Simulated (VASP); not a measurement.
Data:

```xyz
1
Lattice="-1.5535 1.5896 1.5311 1.5535 -1.5896 1.5311 1.5535 1.5896 -1.5311" Properties=species:S:1:pos:R:3 pbc="T T T"
Mo     0.0000     0.0000     0.0000
```

The numbers are results of PBE GGA, VASP's PBE PAW potentials (set 64) (plane waves; VASP), not measurements. Numerical set-up: 400 eV cut-off, 15×15×15 Γ-centred mesh, first-order Methfessel-Paxton smearing of 0.10 eV, potentials Mo_sv.

Task: What does the run give for the energy per atom (σ→0), pressure, band gap (on the k-mesh) with the smallest direct gap where there is one?

Result: 
```yaml
band gap (on the k-mesh): none (metal, semimetal or under 0.01 eV)
energy per atom (σ→0): -10.892 eV/atom
pressure: 122.9 kbar
```

The absolute energy has meaning only against runs of the same code, potentials and settings.

The compound is Mo in the bcc structure. The cell was not relaxed at this level, and the lattice is strained from cubic to body-centred orthorhombic (Immm).
